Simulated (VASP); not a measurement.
Here is the system:

```
SrTe
1.0
    4.75466     0.00000     0.00000
    0.00000     4.75466     0.00000
    0.00000     0.00000    35.31673
Sr Te
6 6
Direct
  0.00000   0.50000   0.26201
  0.50000   0.00000   0.35720
  0.00000   0.50000   0.45240
  0.50000   0.00000   0.54760
  0.00000   0.50000   0.64280
  0.50000   0.00000   0.73799
  0.00000   0.50000   0.35720
  0.50000   0.00000   0.26201
  0.00000   0.50000   0.54760
  0.50000   0.00000   0.45240
  0.00000   0.50000   0.73799
  0.50000   0.00000   0.64280
```

All values below come from PBE GGA, VASP's PBE PAW potentials (set 64) (plane waves; VASP). Settings: PREC = Normal, EDIFF = 1E-5, 400 eV cut-off, 4×4×1 Γ-centred mesh, Gaussian smearing of 0.050 eV, potentials Sr_sv Te.

The ions are relaxed. Give the cell that the relaxation ends in.

```
SrTe
1.0
    4.75466     0.00000     0.00000
    0.00000     4.75466     0.00000
    0.00000     0.00000    35.31673
Sr Te
6 6
Direct
  0.00000   0.50000   0.26493
  0.50000   0.00000   0.35597
  0.00000   0.50000   0.45275
  0.50000   0.00000   0.54725
  0.00000   0.50000   0.64403
  0.50000   0.00000   0.73507
  0.00000   0.50000   0.35777
  0.50000   0.00000   0.26004
  0.00000   0.50000   0.54810
  0.50000   0.00000   0.45190
  0.00000   0.50000   0.73996
  0.50000   0.00000   0.64223
```

How much energy does the relaxation gain?

The energy (σ→0) changes by -4.3 meV/atom, in 8 ionic steps.

```tsv
step	E(σ→0) (eV)	max force (eV/Å)	pressure (GPa)	volume (Å³)
1	-48.7399	0.335	-0.29	798.40
2	-48.7549	0.273	-0.29	798.40
3	-48.7796	0.112	-0.26	798.40
4	-48.7807	0.153	-0.26	798.40
5	-48.7861	0.097	-0.25	798.40
6	-48.7894	0.054	-0.25	798.40
7	-48.7904	0.038	-0.25	798.40
8	-48.7912	0.009	-0.25	798.40
```

The cell is a thin slab with vacuum, built from SrTe (rock salt): (100) face.
